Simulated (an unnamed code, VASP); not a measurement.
## FeI2 (1T-FeI2 monolayer): VASP beside the unnamed code

Wanted: the spread between two codes on one cell, functional and k mesh. The structure shown is the start of the unnamed-code relaxation below; VASP solves that cell, so the two are compared at the walk's first step.

Program: the unnamed code. Level of theory: plane waves, with VASP 6.6.1 beside it; PBE with D3(BJ). Results are calculated unless marked as measured.

## Step 1: Starting point

The cell holds 3 atoms: 2 I and 1 Fe. Cell: a = 3.708 Å, b = 3.708 Å, c = 30.142 Å, α = 90.0°, β = 90.0°, γ = 120.0°. Vacuum lies along c. The height across the vacuum is the one that the program set for its solve, not the one typed.

## Step 2: unnamed code: relaxation, PBE with D3(BJ)

The unnamed code runs on its default PAW (the set named soft_2) files.

The two programs are compared at the cell with which this relaxation starts, whose forces are those of its first step.

input.yaml reads:

```yaml
crystal:
  lattice:
    - [3.707964, 0.0, 0.0]
    - [-1.853982, 3.2111910203, 0.0]
    - [0.0, 0.0, 21.1710547088]
  atoms:
    - { symbol: I, position: [0.6666666667, 0.3333333333, 0.4251087215] }
    - { symbol: Fe, position: [0.0, 0.0, 0.5], spin: 4.0 }
    - { symbol: I, position: [0.3333333333, 0.6666666667, 0.5748912785] }
  periodic: [true, true, false]
magnetization:
  spin_polarized: true
kpoints:
  mp_grid: { grid: [12, 12, 1] }
hamiltonian:
  xc: pbe
  dispersion: d3bj
scf:
  occupations: { method: fermi_dirac, width: 0.05 }
  convergence: { dr2_threshold: 1.0e-09 }
relax:
  f_tol: 0.004
  max_steps: 90
  cell: {}
output:
  write_potential: true
  write_density: true
  volumetric_format: npy
```

The run is started by

```bash
$ dft run input.yaml --threads 4 --pin off --max-ram 6144MiB --backend cpu --events-out ev --progress --plain --runs-dir out
```

Numbers of over 12 decimals in the logs are rounded to 6 here.

What it wrote:

```text
Warning: crystal.periodic: the lattice vector that does not repeat stood 0.000° off the slab's normal, 21.171 Å along it as the deck builds it. The run solves the slab on a vector along the normal, 30.142 Å long, with every atom where it was (on the deck's vector they left 18.00 Å outside them, and the widest stretch free of ions among them is 1.59 Å). A fractional position that the run reports is one of the run's ce [...]
Warning: relax.cell: scf.convergence.dr2_threshold = 1e-9 eV is looser than the 1.72933904603e-10 eV advised for a relaxation that steers and ends on the stress (1e-10 eV for each atom of the cell: 3, times the square of relax.cell.stress_2d_tol = 0.05 N/m over 13.2 Å (the atoms' height at the walk's start and 5 Å past either face), 3.796e-2 GPa, over a crystal's default 0.05). What an SCF threshold leaves in a stress goes as its square root, and in the free energy as the threshold itself, and one threshold admits the most on a small cell: [figures from the program's tests cut] Set scf.convergence.dr2_threshold to 1.72933904603e-10 eV or tighter. [rest of the remark cut]
crystal.periodic: the lattice vector that does not repeat stood 0.000° off the slab's normal, 21.171 Å along it as the deck builds it. The run solves the slab on a vector along the normal, 30.142 Å long, with every atom where it was (on the deck's vector they left 18.00 Å outside them, and the widest stretch free of ions among them is 1.59 Å). A fractional position that the run reports is one of the run's cell, which [...]
Engine: dft, aarch64-unknown-linux-gnu
Pseudopotentials: kind: paw
Pseudopotential: I, paw, valence charge 17, recommended cutoff 420 eV (normal), I.paw
Pseudopotential: Fe, paw, valence charge 16, recommended cutoff 420 eV (normal), Fe.paw
Functional definition: PBE
  parameter kappa = 0.804
  parameter beta = 0.066725
  exchange = pbe_x(kappa = kappa, mu = beta*pi^2/3)
  correlation = pbe_c(beta = beta)
Crystal: 3 atoms, lattice volume = 358.902 Å³
Basis set: ecut = 420 eV, 7049 PW (Γ), exchange–correlation on 50×50×432 points (8 copies of the dense FFT grid, shifted against one another)
Bands: 33, of which v1, the nominal top of the filled ones, is band 25 counted from 1 (24 counted from 0)
Symmetry: 12 space group operations
Space group: P-3m1 (ITA 164), of the structure as read, at distance tolerance 7.1e-5 Å
[...]
SCF iter   6: F=-19507.395668 eV  HF=-19507.395668 eV  |F-HF|=1.84e-9  |Δ(HF+E_count)|=   7.04e-8  Δρ=2.01e-7 (↑2.01e-7 ↓1.64e-7)  dr2=2.01e-9  dr2_m=1.65e-11  M=4.000 μB ∫|m|=4.028 μB  β_m=1.00  ethr=1.00e-12  ⟨swp⟩=3.0  Hψ=2555  notcnv=0  κ⁻¹=1.0e0(r=1)
iter 7 met the thresholds in force, and the SCF goes on: an eigenvalue changes by 0.07 meV, over its tolerance of 0.05 meV (output.eigenvalues, Limitations)
SCF iter   7: F=-19507.395668 eV  HF=-19507.395668 eV  |F-HF|=9.82e-11  |Δ(HF+E_count)|=  4.95e-10  Δρ=8.72e-8 (↑5.51e-8 ↓8.72e-8)  dr2=9.23e-11  dr2_m=1.34e-12  M=4.000 μB ∫|m|=4.028 μB  β_m=1.00  ethr=1.00e-12  ⟨swp⟩=9.8  Hψ=7941  notcnv=0  κ⁻¹=6.2e-3(r=2)
SCF iter   8: F=-19507.395668 eV  HF=-19507.395668 eV  |F-HF|=1.60e-10  |Δ(HF+E_count)|=  7.28e-11  Δρ=2.34e-8 (↑1.51e-8 ↓2.34e-8)  dr2=5.79e-12  dr2_m=1.00e-13  M=4.000 μB ∫|m|=4.028 μB  ethr=1.00e-12  ⟨swp⟩=6.3  Hψ=5786  notcnv=0
WARN: dispersion: an atom stands within reach of a switch of its C6 between two reference coordination numbers of its element: through that C6 alone, e_disp changes by 0.025 eV or more while the distances to its neighbours run over a stretch of 0.05 Å that contains this geometry (sites counted from 0 in the run's list of atoms or, in a supercell that it derives, in that cell's: here a list of 3) — site 1 (Fe): coordination number 5.312 (about 5.09 to 5.53 with every neighbour 0.05 Å farther or nearer), switch near 5.393 between the references 1.648 (weight 0.99) and 9.138 (weight 0.01), e_disp changing by some 0.12 eV. [rest of the remark cut]
SCF 17 converged in 8 iterations: F = -19507.395668 eV  dr2 = 5.79e-12
relax step  17: F+E_penalty+E_count = -19507.39566783 eV  Δ(F+E_penalty+E_count) = -2.466e-5 eV  max|allowed force component| = 1.350e-3 eV/Å  Δτ_max = 0.0000 Å  P = +0.017 N/m  Ω = 409.641 Å³  fix = [c, alpha, beta]  reactions: c +0.000 N/m  stress off target by 1.71e-2 N/m on what of the cell is left free  SCF on the basis re-selected at this cell (its energy is not comparable with the rows above)  (8 SCF iters)
basis re-selected at this cell: Δ(F+E_penalty+E_count) = -2.466e-5 eV, ΔP = -0.000 N/m vs the last step (what re-selecting the basis moved, of the pressure what is left beyond the Pulay correction that the steps carried, after the strain that the cell walked since its last selection, with what the two solves' SCF thresholds leave and, on support functions, any second-order correction that the steps lacked; it is no m [...]
WARN: The output density's exchange-correlation potential varies sharply where the density is thin. Do not read a vacuum level from v_tot or v_xc, or from such a field of the output density. On a cell that repeats whose density bears no net charge and no dipole along the vacuum's axis use v_es (v_loc + v_h of the components); under efield.dipole_correction with no amplitude use v_es + v_field, which holds any externa [...]
SCF converged after 8 iterations
an eigenvalue changed by more than its tolerance at an iteration that met the thresholds in force, so the SCF went on 3 times, its first undamped step at iteration 5: the last check found none over its tolerance
Magnetization: 3.9999 μB (26.9999 up, 23.0001 down)
Absolute magnetization: 4.0287 μB (∫|ρ↑−ρ↓|, with the PAW one-centre terms)
Spin contamination: 0.0193 ħ² per cell (⟨S²⟩ above its minimum at these occupations)
Per-site moments (μB) at R_I (Å): [(0.162218, 1.158705), (3.428543, 1.158705), (0.162218, 1.158705)]
Free energy (F): -19507.395668 eV
Harris-Foulkes:  -19507.395668 eV  (|F-HF|=1.60e-10)
Internal energy: -19507.372029 eV  (E = F + TS)
E sigma→0 (E₀):  -19507.383849 eV
Entropy (-TS):   -0.023639 eV (-7.880 meV/atom)
Fermi energy:    -4.884412 eV
--- Per-component energies (eV) ---
  E_band       = -1746.632952
  E_kinetic    = 718.974149
  E_local      = -104556.236549  (includes V_loc(G=0)·N_el)
  E_nonlocal   = 48.757550
  E_hartree    = 51792.720841
  E_xc         = -369.736304
  E_vxc        = -403.233523  (∫ρ·V_xc dr)
  E_paw        = -11004.421662  (= ΣΔE_a)
  E_vpaw       = -1140.337394  (= ΣTr[D̂ρ^β])
  E_aug_tail   = 0.000827  (compensation charges beyond the density's cutoff)
  E_ewald      = 43863.386316
  E_disp       = -0.817198  (pairwise vdW)
  E_smearing   = -0.023639  (= −TS)
  E_closure    = 0.000000  (closes the sum)
  Σ components = -19507.395668   (vs F -19507.395668, Δ=0.00e0)
--- Forces (eV/Å), atoms counted from 1 ---
  atom   1  I      0.00000000     0.00000000    -0.00135004
  atom   2  Fe     0.00000000     0.00000000     0.00000000
  atom   3  I      0.00000000    -0.00000000     0.00135004
  max |Σ_I F_I| component: 5.78e-18 eV/Å
--- 2D stress c σ (N/m, compression-positive) ---
        0.017071       0.000000       0.000000
        0.000000       0.017071       0.000000
        0.000000       0.000000       0.000000
  P = ½ c Tr σ = 0.0171 N/m
--- Band table (eV; the first three rows and the last of 38) ---
  k-point 0 ↑: bands = [... 21 lower, -7.8635, -7.1381, -6.0737, -6.0737, -5.2079, -5.2079, -1.7375, -0.8339, ... 4 higher]
  k-point 1 ↑: bands = [... 21 lower, -7.8751, -7.0600, -6.3681, -6.1430, -5.5022, -5.2481, -1.4823, -0.4836, ... 4 higher]
  k-point 2 ↑: bands = [... 21 lower, -7.8903, -6.9514, -6.8832, -6.3462, -6.0600, -5.3300, -1.0409, -0.4909, ... 4 higher]
  k-point 18 ↓: bands = [... 21 lower, -7.4726, -4.7257, -4.7257, -4.5559, -3.7389, -3.7389, -0.9447, 0.8153, ... 4 higher]
  the weakly bound empty levels are not read free of the cell's end (no_gap_told)
--- Relaxed structure (15 steps of the walk, 13 accepted, 2 SCFs on fresh bases) ---
  F+E_penalty+E_count = -19507.39566783 eV   max|allowed force component| = 1.350e-3 eV/Å   (the final SCF, on the basis selected at the relaxed cell)
  cell:  # Å, volume = 409.6414 Å³
    - [3.961410, 0.0, 0.0]
    - [-1.980705, 3.430682, 0.0]
    - [0.0, 0.0, 30.142109]
  atoms:
    - { symbol: I, position: [0.666667, 0.333333, 0.297084] }
    - { symbol: Fe, position: [0, 0, 0.351187] }
    - { symbol: I, position: [0.333333, 0.666667, 0.405291] }
```

Elapsed: 5.9 min, on 4 threads of Arm Neoverse N1, shared host.

The column dr2 measures how far the density is from self-consistency, as an energy; F and HF (Harris–Foulkes) agree once it is small.

## Step 3: VASP: single point, PBE with D3(BJ), start cell

The same cell, functional, mesh and smearing now go to VASP, with its own data sets.

Lines of VASP's logs that name or quote its potential files are left out.

INCAR reads:

```
SYSTEM = FeI2
PREC = Accurate
ENCUT = 520
EDIFF = 1E-06
NELM = 200
ISMEAR = -1
SIGMA = 0.05
LREAL = .FALSE.
ALGO = Normal
GGA = PE
IVDW = 12
NBANDS = 21
ISPIN = 2
MAGMOM = 0.16 0.16 3.43
LASPH = .TRUE.
LMAXMIX = 4
LORBIT = 11
LWAVE = .FALSE.
LCHARG = .FALSE.
ISIF = 2
LDIPOL = .TRUE.
IDIPOL = 3
DIPOL = 0.5 0.5 0.351
LVHAR = .TRUE.
GGA_COMPAT = .FALSE.
NELMDL = -8
KPAR = 2
```

POSCAR reads:

```
FeI2
1.0
    3.7079640000      0.0000000000      0.0000000000
   -1.8539820000      3.2111910000      0.0000000000
    0.0000000000      0.0000000000     30.1421090000
I Fe
2 1
Direct
    0.6666666667      0.3333333333      0.2985855934
    0.3333333333      0.6666666667      0.4037890813
    0.0000000000      0.0000000000      0.3511873373
```

KPOINTS reads:

```
Automatic mesh
0
Gamma
12 12 1
0 0 0
```

Potentials, in the order of the species: I and Fe (PBE family, release 64).

The run is started by

```bash
$ mpirun -np 2 vasp_std
```

What it wrote:

```text
[banner, memory and clock lines left out]
running    2 mpi-ranks, on    1 nodes
 distrk:  each k-point on    1 cores,    2 groups
 distr:  one band on    1 cores,    1 groups

 POSCAR found type information on POSCAR I Fe
 POSCAR found :  2 types and       3 ions
 LDA part: xc-table for (Slater+PW92), standard interpolation
 POSCAR, INCAR and KPOINTS ok, starting setup
 FFT: planning ... GRIDC
 FFT: planning ... GRID_SOFT
 FFT: planning ... GRID
 WAVECAR not read
 entering main loop
       N       E                     dE             d eps       ncg     rms          rms(c)
DAV:   1     0.161483927809E+03    0.16148E+03   -0.63594E+03  1596   0.714E+02
DAV:   2     0.812081187631E+01   -0.15336E+03   -0.14151E+03  2075   0.165E+02
DAV:   3    -0.111227736281E+02   -0.19244E+02   -0.18650E+02  2122   0.631E+01
DAV:   4    -0.119276855815E+02   -0.80491E+00   -0.80114E+00  2234   0.159E+01
DAV:   5    -0.119476431089E+02   -0.19958E-01   -0.19954E-01  2397   0.251E+00
DAV:   6    -0.119481427147E+02   -0.49961E-03   -0.49960E-03  2290   0.322E-01
DAV:   7    -0.119481647169E+02   -0.22002E-04   -0.22002E-04  2450   0.575E-02
DAV:   8    -0.119481648484E+02   -0.13152E-06   -0.13139E-06  1976   0.452E-03    0.140E+01
DAV:   9    -0.129251068908E+02   -0.97694E+00   -0.13609E+01  2100   0.558E+01    0.237E+01
DAV:  10    -0.112051162153E+02    0.17200E+01   -0.78526E+00  2201   0.505E+01    0.807E+00
DAV:  11    -0.112599078930E+02   -0.54792E-01   -0.74177E-01  1783   0.571E+00    0.379E+00
DAV:  12    -0.111200173514E+02    0.13989E+00   -0.42275E-01  1932   0.117E+01    0.168E+00
DAV:  13    -0.111484718017E+02   -0.28454E-01   -0.89078E-02  1971   0.157E+00    0.109E+00
DAV:  14    -0.111680725864E+02   -0.19601E-01   -0.36711E-02  2096   0.172E+00    0.632E-01
[...]
DAV:  31    -0.111837726004E+02   -0.10972E-03   -0.40150E-07  1694   0.301E-03    0.125E-03
DAV:  32    -0.111838300444E+02   -0.57444E-04   -0.12577E-07  1653   0.260E-03    0.843E-04
DAV:  33    -0.111838505948E+02   -0.20550E-04   -0.56442E-08  1563   0.144E-03    0.677E-04
DAV:  34    -0.111838602753E+02   -0.96805E-05   -0.24321E-08  1616   0.125E-03    0.276E-04
DAV:  35    -0.111838660252E+02   -0.57499E-05   -0.17572E-08  1608   0.691E-04    0.319E-04
DAV:  36    -0.111838700761E+02   -0.40509E-05   -0.17603E-08  1613   0.784E-04    0.218E-04
DAV:  37    -0.111838713768E+02   -0.13007E-05   -0.85864E-09  1583   0.384E-04    0.122E-04
DAV:  38    -0.111838716735E+02   -0.29670E-06   -0.13709E-09  1625   0.188E-04
   1 F= -.11986976E+02 E0= -.11974690E+02  d E =-.245712E-01  mag=     3.8277
```

Hardware: 2 MPI ranks of AMD EPYC 7R43 (Zen 3), shared host.

[end of part 1 of 2]

[Lines on the potential files, build, host, timing and source positions are cut from VASP's logs without a mark.]

[Logs are printed without paths, hosts, clocks, repeated set-up lines and the standing remarks that a program may print on its own settings, such as how far it seeks lower states.]

[Hosts, paths, dates, database ids (printed as entryN), source tags and the programs' standing remarks are cut or masked in the printed files.]

[VASP runs that did not converge can be left out without a line of their own.]
